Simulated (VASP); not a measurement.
# CsPt (P-6m2) in VASP: notebook

CsPt is run at these levels: PBE; tasks: single point, relaxation of shape and atoms at fixed volume.

Everything below comes from runs of VASP 6.6.1. Logs are shortened: lines on timing, memory, paths and dates and some standing lists are left out, and cuts for length are marked.

## 1. The cell of the first run

It takes space group P-6m2 (No. 187, hexagonal). The conventional cell has a = 3.414 Å, b = 3.414 Å, c = 5.567 Å, α = 90.00°, β = 90.00°, γ = 120.00°. Cs (site symmetry -6m2) has 6 Pt at 3.41 Å and 6 Cs at 3.41 Å within 4.5 Å. Pt (site symmetry -6m2) has 6 Cs at 3.41 Å and 6 Pt at 3.41 Å within 4.5 Å.

## 2. Single point, PBE (volume scaled by 0.985, then relaxed in part)

INCAR reads:

```
PREC     = Accurate       # precision mode
ENCUT    = 520            # plane-wave cutoff, eV
EDIFF    = 1E-7           # SCF threshold, eV
ISMEAR   = 1              # smearing method
SIGMA    = 0.15           # smearing width, eV
LREAL    = F              # projectors in reciprocal space
LASPH    = T              # aspherical terms in the spheres
NELM     = 80             # most SCF steps
ALGO     = Normal         # electronic algorithm
ISIF     = 2              # what is computed and relaxed
LWAVE    = F              # write WAVECAR
LCHARG   = F              # write CHGCAR
GGA      = PE             # functional
NBANDS   = 16             # bands
```

KPOINTS reads:

```
Automatic mesh
0
Gamma
  15 15 8
```

POSCAR reads:

```
CsPt
1.0
    3.4141257487      0.0000000000      0.0000000000
   -1.7070628743      2.9567196301      0.0000000000
    0.0000000000      0.0000000000      5.5667194052
Cs Pt
1 1
Direct
    0.0000000000      0.0000000000      0.5000000000
    0.6666666667      0.3333333333      0.0000000000
```

Potentials or basis: VASP PAW PBE potentials, release 64 (Cs_sv, Pt).

Run with:

```bash
> cat potpaw_PBE.64/Cs_sv/POTCAR potpaw_PBE.64/Pt/POTCAR > POTCAR
> mpirun -np 1 vasp_std > vasp.out
```

OUTCAR:

```text
PREC = Accurate
   ENCUT = 520
   EDIFF = 1E-7
   ISMEAR = 1
   LREAL = F
   LASPH = T
   NELM = 80
   ISIF = 2
   GGA = PE

 ion  position               nearest neighbor table
   1  0.000  0.000  0.500-
   2  0.667  0.333  0.000-

  LATTYP: Found a hexagonal cell.
 ALAT       =     3.4141257487
 C/A-ratio  =     1.6304963012

  Lattice vectors:

 A1 = (   3.4141257487,   0.0000000000,   0.0000000000)
 A2 = (  -1.7070628743,   2.9567196301,   0.0000000000)
 A3 = (   0.0000000000,   0.0000000000,   5.5667194052)

Analysis of symmetry for initial positions (statically):
=====================================================================
 Subroutine PRICEL returns:
 Original cell was already a primitive cell.

 Routine SETGRP: Setting up the symmetry group for a
 hexagonal supercell.

 Subroutine GETGRP returns: Found 12 space group operations
 (whereof 12 operations were pure point group operations)
 out of a pool of 24 trial point group operations.

The static configuration has the point symmetry D_3h.

Analysis of symmetry for dynamics (positions and initial velocities):
=====================================================================
 Subroutine PRICEL returns:
 Original cell was already a primitive cell.

 Routine SETGRP: Setting up the symmetry group for a
 hexagonal supercell.

 Subroutine GETGRP returns: Found 12 space group operations
 (whereof 12 operations were pure point group operations)
 out of a pool of 24 trial point group operations.

The dynamic configuration has the point symmetry D_3h.

 Subroutine INISYM returns: Found 12 space group operations
 (whereof 12 operations are pure point group operations),
 and found     1 'primitive' translations

----------------------------------------------------------------------------------------

                                     Primitive cell

  volume of cell :      56.1939

  direct lattice vectors                    reciprocal lattice vectors
     3.414125749  0.000000000  0.000000000     0.292900752  0.169106328  0.000000000
    -1.707062874  2.956719630  0.000000000     0.000000000  0.338212656  0.000000000
     0.000000000  0.000000000  5.566719405     0.000000000  0.000000000  0.179639017

  length of vectors
     3.414125749  3.414125749  5.566719405     0.338212656  0.338212656  0.179639017

  position of ions in fractional coordinates (direct lattice)
     0.000000000  0.000000000  0.500000000
     0.666666667  0.333333333  0.000000000
[... 71 lines left out ...]
   ISPIN  =      1    spin polarized calculation?
   LNONCOLLINEAR =      F non collinear calculations
   LSORBIT =      F    spin-orbit coupling
   LASPH  =      T    aspherical Exc in radial PAW
   ENCUT  =  520.0 eV  38.22 Ry    6.18 a.u.   6.35  6.35 10.35*2*pi/ulx,y,z
   NELM   =     80;   NELMIN=  2; NELMDL= -5     # of ELM steps
   EDIFF  = 0.1E-06   stopping-criterion for ELM
   LREAL  =      F    real-space projection
   EDIFFG = 0.1E-05   stopping-criterion for IOM
   NSW    =      0    number of steps for IOM
   IBRION =     -1    ionic relax: 0-MD 1-quasi-New 2-CG
   NFREE  =      0    steps in history (QN), initial steepest desc. (CG)
   ISIF   =      2    stress and relaxation
   ISYM   =      2    0-nonsym 1-usesym 2-fastsym
   POTIM  = 0.5000    time-step for ionic-motion
   TEBEG  =    0.0;   TEEND  =   0.0 temperature during run
   PSTRESS=    0.0 pullay stress
   NELECT =      19.0000    total number of electrons
   NUPDOWN=      -1.0000    fix difference up-down
   EMIN   =  10.00;   EMAX   =-10.00  energy-range for DOS
   EFERMI =   0.00;   METHOD = LEGACY
   ISMEAR =     1;   SIGMA  =   0.15  broadening in eV -4-tet -1-fermi 0-gaus
   EFERMI_NEDOS =   21; number of points for ismear=-14 and -15
   IALGO  =     38    algorithm
   IMIX   =      4    mixing-type and parameters
     AMIX     =   0.40;   BMIX     =  1.00
     AMIX_MAG =   1.60;   BMIX_MAG =  1.00
  volume/ion in A,a.u.               =      28.10       189.61
  Fermi-wavevector in a.u.,A,eV,Ry     =   1.140503  2.155238 17.697733  1.300747
  Thomas-Fermi vector in A             =   2.277205
   LORBIT       =      0    0 simple, 1 ext, 2 COOP (PROOUT), +10 PAW based schemes
   GGA     = PE    functional components
   LHFCALC =     F    Hartree Fock is set to
   AEXX    =    0.0000 exact exchange contribution
   IVDW    =     0    specifies the selected vdW correction
   LEPSILON=     F    determine dielectric tensor
   LRPA    =     F    only Hartree local field effects (RPA)
 non-spin polarized calculation
 Methfessel and Paxton  Order N= 1 SIGMA  =   0.15
  energy-cutoff  :      520.00
  volume of cell :       56.19
 maximum number of plane-waves:      1538
 NGX is ok and might be reduce to    28
   NGX = 13   NGY = 13   NGZ = 21

 number of electron      18.9999999 magnetization

 Free energy of the ion-electron system (eV)
  ---------------------------------------------------
  ext. energy  EPLUGINS =         0.00000000
  ---------------------------------------------------
  free energy    TOTEN  =        -5.54577103 eV

  energy without entropy =       -5.54324321  energy(sigma->0) =       -5.54492843

 E-fermi :   4.6735     XC(G=0): -10.2424

 val. band max:        4.6711360758   @ k =   0.3333   0.0667   0.3750
 cond. band min:       4.6768031687   @ k =   0.2667   0.1333   0.2500
 fundamental gap:      0.0056670929
 Fermi energy:         4.6734572809

 k-point     1 :       0.0000    0.0000    0.0000
  band No.  band energies     occupation
      1     -18.5036      2.00000
      2      -5.1858      2.00000
      3      -2.9573      2.00000
      4      -2.9573      2.00000
      5       0.3157      2.00000
      6       2.8561      2.00000
[... 433 lines left out ...]
      3      -5.0976      2.00000
      4      -4.1969      2.00000
      5       2.5838      2.00000
      6       2.7613      2.00000
[... 8 lines left out ...]
     15      11.5250      0.00000
     16      13.2893      0.00000

 [... further k-points ...]
[... 5 lines left out ...]
  --------------------------------------------------------------------------------------
  -------------------------------------------------------------------------------------
  Total        0.2980458      0.2980458      0.3099614      0.0000000     -0.0000000      0.0000000
  in kB        8.4977635      8.4977635      8.8374957      0.0000000     -0.0000000      0.0000000
  external PRESSURE =       8.6110076 kB  Pullay stress =       0.0000000 kB

 VOLUME and BASIS-vectors are now :
 -----------------------------------------------------------------------------
  energy-cutoff  :      520.00
  volume of cell :       56.19
      direct lattice vectors                 reciprocal lattice vectors
     3.414125749  0.000000000  0.000000000     0.292900752  0.169106328  0.000000000
    -1.707062874  2.956719630  0.000000000     0.000000000  0.338212656  0.000000000
     0.000000000  0.000000000  5.566719405     0.000000000  0.000000000  0.179639017

 POSITION                                       TOTAL-FORCE (eV/Angst)
 -----------------------------------------------------------------------------------
      0.00000      0.00000      2.78336         0.000000      0.000000      0.000000
      1.70706      0.98557      0.00000        -0.000000     -0.000000      0.000000
 -----------------------------------------------------------------------------------
    total drift:                               -0.000000      0.000000      0.000000

  FREE ENERGIE OF THE ION-ELECTRON SYSTEM (eV)
  ---------------------------------------------------
  free  energy   TOTEN  =        -5.5457710345 eV

  energy  without entropy=       -5.5432432105  energy(sigma->0) =       -5.54492843
```

OSZICAR:

```text
N       E                     dE             d eps       ncg     rms          rms(c)
DAV:   1     0.103243522451E+03    0.10324E+03   -0.84739E+03  4320   0.102E+03
DAV:   2    -0.109736003519E+01   -0.10434E+03   -0.97914E+02  5760   0.201E+02
DAV:   3    -0.573858175248E+01   -0.46412E+01   -0.46273E+01  5320   0.437E+01
DAV:   4    -0.576831619093E+01   -0.29734E-01   -0.29732E-01  5344   0.385E+00
DAV:   5    -0.576858363561E+01   -0.26744E-03   -0.26744E-03  5432   0.361E-01    0.280E+00
DAV:   6    -0.560658903025E+01    0.16199E+00   -0.29212E-01  5088   0.345E+00    0.108E+00
DAV:   7    -0.555738316903E+01    0.49206E-01   -0.54547E-02  5288   0.141E+00    0.667E-01
DAV:   8    -0.554568196534E+01    0.11701E-01   -0.35945E-02  5456   0.129E+00    0.249E-01
DAV:   9    -0.554575254619E+01   -0.70581E-04   -0.16622E-03  4896   0.290E-01    0.395E-02
DAV:  10    -0.554576942154E+01   -0.16875E-04   -0.44697E-05  5856   0.438E-02    0.172E-02
DAV:  11    -0.554577051171E+01   -0.10902E-05   -0.89039E-06  4760   0.205E-02    0.200E-03
DAV:  12    -0.554577094305E+01   -0.43134E-06   -0.28535E-07  5736   0.336E-03    0.967E-04
DAV:  13    -0.554577103452E+01   -0.91475E-07   -0.51935E-08  3304   0.169E-03
   1 F= -.55457710E+01 E0= -.55449284E+01  d E =-.252782E-02
```

Run time: 41 s. Hardware: 1 thread of Intel Xeon 6975P-C (Granite Rapids), shared host; peak memory 0.27 GiB.

Results:

```
Free energy : -5.5458 eV
Pressure    : 0.9 GPa
```

Levels at points of the mesh, in eV from the Fermi level:
```csv
k point,band 8,band 9,band 10,band 11,band 12,band 13
"(0.00, 0.00, 0.00)",-1.39,-0.82,-0.82,2.57,4.82,5.02
"(0.00, 0.00, 0.50)",-0.80,-0.80,-0.74,1.08,2.86,5.30
```

Caveat: the cell differs from its parent crystal (volume scaled by 0.985, then relaxed in part); spin-orbit coupling is left out, which moves the levels of the heavy elements.

## 3. Relaxation of shape and atoms at fixed volume, PBE (volume scaled by 0.985)

INCAR reads:

```
SYSTEM = CsPt
ALGO     = Fast           ! electronic algorithm
EDIFF    = 1E-7           ! SCF threshold, eV
EDIFFG   = -0.001         ! ionic threshold
ENCUT    = 600            ! plane-wave cutoff, eV
GGA      = PE             ! functional
IBRION   = 2              ! ionic algorithm
ISIF     = 4              ! what is computed and relaxed
ISMEAR   = 1              ! smearing method
LASPH    = .True.         ! aspherical terms in the spheres
LCHARG   = .False.        ! write CHGCAR
LREAL    = .False.        ! projectors in reciprocal space
LWAVE    = .False.        ! write WAVECAR
NELM     = 60             ! most SCF steps
NSW      = 80             ! ionic steps
PREC     = Accurate       ! precision mode
SIGMA    = 0.15           ! smearing width, eV
```

KPOINTS reads:

```
k-points
0
Gamma
  15 15 8
  0 0 0
```

POSCAR reads:

```
CsPt
1.0
    3.4187933007      0.0000000000      0.0000000000
   -1.7093966503      2.9607618487      0.0000000000
    0.0000000000      0.0000000000      5.5515297091
Cs Pt
1 1
Direct
    0.0000000000      0.0000000000      0.5000000000
    0.6666666667      0.3333333333      0.0000000000
```

Potentials or basis: VASP PAW PBE potentials, release 64 (Cs_sv, Pt).

Run with:

```bash
> cat potpaw_PBE.64/Cs_sv/POTCAR potpaw_PBE.64/Pt/POTCAR > POTCAR
> mpirun -np 1 vasp_std > vasp.out
```

OUTCAR:

```text
SYSTEM = CsPt
   EDIFF = 1E-7
   EDIFFG = -0.001
   ENCUT = 600
   GGA = PE
   IBRION = 2
   ISIF = 4
   ISMEAR = 1
   LASPH = .True.
   LREAL = .False.
   NELM = 60
   NSW = 80
   PREC = Accurate

 ion  position               nearest neighbor table
   1  0.000  0.000  0.500-
   2  0.667  0.333  0.000-

  LATTYP: Found a hexagonal cell.
 ALAT       =     3.4187933007
 C/A-ratio  =     1.6238272457

  Lattice vectors:

 A1 = (   3.4187933007,   0.0000000000,   0.0000000000)
 A2 = (  -1.7093966503,   2.9607618487,   0.0000000000)
 A3 = (   0.0000000000,   0.0000000000,   5.5515297091)

Analysis of symmetry for initial positions (statically):
=====================================================================
 Subroutine PRICEL returns:
 Original cell was already a primitive cell.
[... 267 lines left out ...]
      4      -2.9576      2.00000
      5       0.3156      2.00000
      6       2.8565      2.00000
      7       3.2812      2.00000
      8       3.2812      2.00000
      9       3.8590      2.00000
     10       3.8590      2.00000
     11       7.2407     -0.00000
     12       9.4914      0.00000
     13       9.6926      0.00000
[... 354 lines left out ...]
  band No.  band energies     occupation
      1     -17.5400      2.00000
      2      -6.7019      2.00000
      3      -5.0993      2.00000
      4      -4.1976      2.00000
      5       2.5843      2.00000
      6       2.7620      2.00000
      7       3.4773      2.00000
      8       3.5906      2.00000
      9       3.7284      2.00000
     10       6.5287     -0.00000
     11       6.6763     -0.00000
     12       7.4213     -0.00000
     13       8.6816      0.00000

 [... further k-points ...]

------------------------ aborting loop because EDIFF is reached ----------------------------------------

  FORCE on cell =-STRESS in cart. coord.  units (eV):
  Direction    XX          YY          ZZ          XY          YZ          ZX
  --------------------------------------------------------------------------------------
  -------------------------------------------------------------------------------------
  Total        0.3104541      0.3104541      0.3121901      0.0000000     -0.0000000      0.0000000
  in kB        8.8515422      8.8515422      8.9010385      0.0000000     -0.0000000      0.0000000
  external PRESSURE =       8.8680410 kB  Pullay stress =       0.0000000 kB
[... 17 lines left out ...]
  FREE ENERGIE OF THE ION-ELECTRON SYSTEM (eV)
  ---------------------------------------------------
  free  energy   TOTEN  =        -5.5457614720 eV

  energy  without entropy=       -5.5432311362  energy(sigma->0) =       -5.54491803

 reached required accuracy - stopping structural energy minimisation
```

OSZICAR:

```text
N       E                     dE             d eps       ncg     rms          rms(c)
DAV:   1     0.117719371709E+03    0.11772E+03   -0.93228E+03  3510   0.142E+03
DAV:   2     0.467315783050E+00   -0.11725E+03   -0.11166E+03  4467   0.242E+02
[... 24 lines left out ...]
DAV:   1    -0.554589119393E+01   -0.15033E-03   -0.85981E-03  3580   0.722E-01    0.499E-02
RMM:   2    -0.554580357320E+01    0.87621E-04   -0.92956E-05  3541   0.719E-02    0.283E-02
RMM:   3    -0.554576047785E+01    0.43095E-04   -0.84465E-05  3532   0.657E-02    0.411E-03
RMM:   4    -0.554576134871E+01   -0.87086E-06   -0.94341E-06  3636   0.203E-02    0.330E-03
RMM:   5    -0.554576147163E+01   -0.12292E-06   -0.13210E-06  3284   0.738E-03    0.122E-03
RMM:   6    -0.554576147203E+01   -0.39631E-09   -0.43945E-07  2621   0.344E-03
   3 F= -.55457615E+01 E0= -.55449180E+01  d E =-.187538E-03
```

Run time: 88 s. Hardware: 1 thread of Intel Xeon 6975P-C (Granite Rapids), shared host; peak memory 0.3 GiB.

What came out:

```yaml
Free_energy: -5.5458 eV
Energy_gained_by_relaxing: 0.1 meV/atom
Ionic_steps: 3
Pressure_after_relaxing: 0.9 GPa
```

The path:
```tsv
step	energy change (eV)	largest force (eV/Å)	pressure (GPa)	volume (Å³)
1	0.0000	0.0000	0.95	56.19
2	-0.0002	0.0000	0.91	56.19
3	-0.0002	0.0000	0.89	56.19
```

Final structure:
```
CELL_PARAMETERS angstrom
3.41373 0.00000 0.00000
-1.70686 2.95637 0.00000
0.00000 0.00000 5.56803
ATOMIC_POSITIONS crystal
Cs 0.00000 0.00000 0.50000
Pt 0.66667 0.33333 0.00000
```

Levels at points of the mesh, in eV from the Fermi level:
```
           k point  band 6  band 7  band 8  band 9  band 10  band 11  band 12  band 13
(0.00, 0.00, 0.00)   -1.82   -1.39   -1.39   -0.82    -0.82     2.57     4.82     5.02
(0.00, 0.00, 0.50)   -1.44   -1.44   -0.80   -0.80    -0.75     1.08     2.86     5.30
```

Caveat: the cell differs from its parent crystal (volume scaled by 0.985); spin-orbit coupling is left out, which moves the levels of the heavy elements.
